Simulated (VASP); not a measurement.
GaN (zinc blende): the PBEsol highest Γ mode (no LO-TO splitting) against the volume, with the cell scaled uniformly; PBEsol's own equilibrium is at 11.355 Å³/atom. VASP (PAW), 520 eV cut-off, 12×12×12 Γ-centred mesh, Gaussian smearing of 0.010 eV, potentials Ga_d N.  Fit ln ω as a straight line in ln V.

```
V (Å³/atom)  ln(ω/cm⁻¹)
-----------  ----------
9.993            6.4668
10.333           6.4193
10.674           6.3727
11.015           6.3272
11.355           6.2819
11.696           6.2362
```

Problem. Fit the rows as the text says and predict the value at 12.037.

Solution. The slope is -1.46, a mode Grüneisen parameter of 1.46. The line misses the rows by up to 0.0018 and gives 6.1960 at 12.037. The run gave 6.1923, -0.0037 from the line.

Left out are failed runs and those whose mesh is unfit for this quantity.

The compound is GaN in the zinc blende structure, a metastable form; wurtzite is the usual one.
